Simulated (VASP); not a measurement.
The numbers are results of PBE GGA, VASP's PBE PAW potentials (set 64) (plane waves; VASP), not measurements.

The input files of a VASP run:

### KPOINTS
```
Automatic
0
G
 3 3 1
```

### INCAR
```
ALGO = Normal
DIPOL = 0.5 0.5 0.5
EDIFF = 1E-6
ENCUT = 400
GGA = PE
IDIPOL = 3
ISMEAR = 0
LASPH = .TRUE.
LCHARG = .FALSE.
LDIPOL = .TRUE.
LMAXMIX = 4
LORBIT = 11
LREAL = Auto
LVHAR = .TRUE.
LWAVE = .FALSE.
NELM = 100
NELMIN = 4
PREC = Normal
SIGMA = 0.05
SYSTEM = MgTe(110) slab
```

**POSCAR**
```
MgTe(110) slab
1
    7.9836049726     0.0000000000     0.0000000000
    0.0000000000     7.4946170146     0.0000000000
    0.0000000000     0.0000000000    31.3282941561
Mg Te
14 14
Direct
  0.1164017511   0.0281680002   0.2952769378
  0.8835982489   0.5281680002   0.2952769378
  0.6750329859   0.9880328535   0.3485657648
  0.3249670141   0.4880328535   0.3485657648
  0.1704309097   0.9962733454   0.4259276440
  0.8295690903   0.4962733454   0.4259276440
  0.6684051787   0.9985300210   0.5000000000
  0.3315948213   0.4985300210   0.5000000000
  0.1704309097   0.9962733454   0.5740723560
  0.8295690903   0.4962733454   0.5740723560
  0.6750329859   0.9880328535   0.6514342352
  0.3249670141   0.4880328535   0.6514342352
  0.1164017511   0.0281680002   0.7047230622
  0.8835982489   0.5281680002   0.7047230622
  0.1795982765   0.3738416891   0.2721402556
  0.8204017235   0.8738416891   0.2721402556
  0.6626243230   0.3674655090   0.3527682075
  0.3373756770   0.8674655090   0.3527682075
  0.1656439473   0.3746038884   0.4248897832
  0.8343560527   0.8746038884   0.4248897832
  0.6665192761   0.3766994080   0.5000000000
  0.3334807239   0.8766994080   0.5000000000
  0.1656439473   0.3746038884   0.5751102168
  0.8343560527   0.8746038884   0.5751102168
  0.6626243230   0.3674655090   0.6472317925
  0.3373756770   0.8674655090   0.6472317925
  0.1795982765   0.3738416891   0.7278597444
  0.8204017235   0.8738416891   0.7278597444
```

POTCAR, in this order: Mg Te (PBE.64 set). Program: vasp_std. Read from the step before: WAVECAR.

Output

### OUTCAR
```
 ion  position               nearest neighbor table
   1  0.116  0.028  0.295-  16 2.73  15 2.74  18 2.79
   2  0.884  0.528  0.295-  15 2.73  16 2.74  17 2.79
   3  0.675  0.988  0.349-  16 2.79  20 2.84  18 2.85  17 2.85
   4  0.325  0.488  0.349-  15 2.79  19 2.84  17 2.85  18 2.85
   5  0.170  0.996  0.426-  22 2.81  18 2.82  20 2.83  19 2.84
   6  0.830  0.496  0.426-  21 2.81  17 2.82  19 2.83  20 2.84
   7  0.668  0.999  0.500-  22 2.83  21 2.83  20 2.86  24 2.86
   8  0.332  0.499  0.500-  21 2.83  22 2.83  19 2.86  23 2.86
   9  0.170  0.996  0.574-  22 2.81  26 2.82  24 2.83  23 2.84
  10  0.830  0.496  0.574-  21 2.81  25 2.82  23 2.83  24 2.84
  11  0.675  0.988  0.651-  28 2.79  24 2.84  26 2.85  25 2.85
  12  0.325  0.488  0.651-  27 2.79  23 2.84  25 2.85  26 2.85
  13  0.116  0.028  0.705-  28 2.73  27 2.74  26 2.79
  14  0.884  0.528  0.705-  27 2.73  28 2.74  25 2.79
  15  0.180  0.374  0.272-   2 2.73   1 2.74   4 2.79
  16  0.820  0.874  0.272-   1 2.73   2 2.74   3 2.79
  17  0.663  0.367  0.353-   2 2.79   6 2.82   4 2.85   3 2.85
  18  0.337  0.867  0.353-   1 2.79   5 2.82   3 2.85   4 2.85
  19  0.166  0.375  0.425-   6 2.83   5 2.84   4 2.84   8 2.86
  20  0.834  0.875  0.425-   5 2.83   6 2.84   3 2.84   7 2.86
  21  0.667  0.377  0.500-   6 2.81  10 2.81   8 2.83   7 2.83
  22  0.333  0.877  0.500-   5 2.81   9 2.81   7 2.83   8 2.83
  23  0.166  0.375  0.575-  10 2.83   9 2.84  12 2.84   8 2.86
  24  0.834  0.875  0.575-   9 2.83  10 2.84  11 2.84   7 2.86
  25  0.663  0.367  0.647-  14 2.79  10 2.82  12 2.85  11 2.85
  26  0.337  0.867  0.647-  13 2.79   9 2.82  11 2.85  12 2.85
  27  0.180  0.374  0.728-  14 2.73  13 2.74  12 2.79
  28  0.820  0.874  0.728-  13 2.73  14 2.74  11 2.79
  LATTYP: Found a simple orthorhombic cell.
 ALAT       =     7.4946170146
 B/A-ratio  =     1.0652452229
 C/A-ratio  =     4.1801060808
 Subroutine PRICEL returns:
 Original cell was already a primitive cell.
 Subroutine GETGRP returns: Found  4 space group operations
The static configuration has the point symmetry C_1h.
 The point group associated with its full space group is C_2v.
The dynamic configuration has the point symmetry C_1h.
 Subroutine INISYM returns: Found  4 space group operations
 Subroutine IBZKPT returns following result:
 Found      4 irreducible k-points:

 Following reciprocal coordinates:
            Coordinates               Weight
  0.000000  0.000000  0.000000      1.000000
  0.333333  0.000000  0.000000      2.000000
  0.000000  0.333333  0.000000      2.000000
  0.333333  0.333333  0.000000      4.000000
   k-points           NKPTS =      4   k-points in BZ     NKDIM =      4   number of bands    NBANDS=     71
   number of dos      NEDOS =    301   number of ions     NIONS =     28
   total plane-waves  NPLWV = 256000
   dimension x,y,z NGX =    40 NGY =   40 NGZ =  160
   dimension x,y,z NGXF=    80 NGYF=   80 NGZF=  320
   ions per type =              14  14
   PREC   = normal    normal or accurate (medium, high low for compatibility)
   ISTART =      1    job   : 0-new  1-cont  2-samecut
   ICHARG =      0    charge: 1-file 2-atom 10-const
   ISPIN  =      1    spin polarized calculation?
   LNONCOLLINEAR =      F non collinear calculations
   LSORBIT =      F    spin-orbit coupling
   INIWAV =      1    electr: 0-lowe 1-rand  2-diag
   ENCUT  =  400.0 eV  29.40 Ry    5.42 a.u.  13.02 12.22 51.09*2*pi/ulx,y,z
   NELM   =    100;   NELMIN=  4; NELMDL=  0     # of ELM steps
   EDIFF  = 0.1E-05   stopping-criterion for ELM
   LREAL  =      T    real-space projection
   NLSPLINE    = F    spline interpolate recip. space projectors
   LMAXMIX     =    4 max onsite mixed and CHGCAR
   VOSKOWN=      0    Vosko Wilk Nusair interpolation
   EDIFFG = 0.1E-04   stopping-criterion for IOM
   NSW    =      0    number of steps for IOM
   NBLOCK =      1;   KBLOCK =      1    inner block; outer block
   IBRION =     -1    ionic relax: 0-MD 1-quasi-New 2-CG
   NFREE  =      0    steps in history (QN), initial steepest desc. (CG)
   ISIF   =      2    stress and relaxation
...
```

OSZICAR:
```
       N       E                     dE             d eps       ncg     rms          rms(c)
DAV:   1    -0.875099793208E+02   -0.87510E+02   -0.16357E-04   657   0.371E-02    0.206E-02
DAV:   2    -0.875099753243E+02    0.39964E-05   -0.35413E-05   640   0.160E-02    0.144E-02
DAV:   3    -0.875099737345E+02    0.15899E-05   -0.23117E-06   464   0.491E-03    0.123E-02
DAV:   4    -0.875099726015E+02    0.11330E-05   -0.41225E-06   592   0.639E-03    0.626E-03
DAV:   5    -0.875099727605E+02   -0.15903E-06   -0.18829E-06   379   0.327E-03
   1 F= -.87509973E+02 E0= -.87509973E+02  d E =-.167081E-12
```

OUTCAR:
```
------------------------ aborting loop because EDIFF is reached ----------------------------------------
  FORCE on cell =-STRESS in cart. coord.  units (eV):
  Direction    XX          YY          ZZ          XY          YZ          ZX
  --------------------------------------------------------------------------------------
  Total       -1.9468159     -2.4684997     -2.1128697      0.0000000      0.0000000      0.0000000
  in kB       -1.6639882     -2.1098833     -1.8059182      0.0000000      0.0000000      0.0000000
  external PRESSURE =      -1.8599299 kB  Pullay stress =       0.0000000 kB
  volume of cell :     1874.50
      direct lattice vectors                 reciprocal lattice vectors
     7.983604973  0.000000000  0.000000000     0.125256698  0.000000000  0.000000000
     0.000000000  7.494617015  0.000000000     0.000000000  0.133429100  0.000000000
     0.000000000  0.000000000 31.328294156     0.000000000  0.000000000  0.031920027
  FREE ENERGIE OF THE ION-ELECTRON SYSTEM (eV)
  ---------------------------------------------------
  free  energy   TOTEN  =       -87.5099727605 eV

  energy  without entropy=      -87.5099727605  energy(sigma->0) =      -87.50997276

 total charge

# of ion       s       p       d       tot
------------------------------------------
    1        0.189   0.116   0.019   0.325
    2        0.189   0.116   0.019   0.325
    3        0.172   0.121   0.022   0.315
    4        0.172   0.121   0.022   0.315
    5        0.172   0.123   0.022   0.316
    6        0.172   0.123   0.022   0.316
    7        0.170   0.118   0.021   0.309
    8        0.170   0.118   0.021   0.309
    9        0.172   0.123   0.022   0.316
   10        0.172   0.123   0.022   0.316
   11        0.172   0.121   0.022   0.315
   12        0.172   0.121   0.022   0.315
   13        0.189   0.116   0.019   0.325
   14        0.189   0.116   0.019   0.325
   15        1.354   2.094   0.011   3.458
   16        1.354   2.094   0.011   3.458
   17        1.337   2.134   0.009   3.481
   18        1.337   2.134   0.009   3.481
   19        1.337   2.130   0.009   3.476
   20        1.337   2.130   0.009   3.476
   21        1.336   2.141   0.009   3.486
   22        1.336   2.141   0.009   3.486
   23        1.337   2.130   0.009   3.476
   24        1.337   2.130   0.009   3.476
   25        1.337   2.134   0.009   3.481
   26        1.337   2.134   0.009   3.481
   27        1.354   2.094   0.011   3.458
   28        1.354   2.094   0.011   3.458
--------------------------------------------------
tot         21.255  31.390   0.433  53.079
```
(Selected blocks of OUTCAR.)

The run did not end as a converged relaxation.

The cell is a thin slab with vacuum, built from MgTe (wurtzite): (110) face.
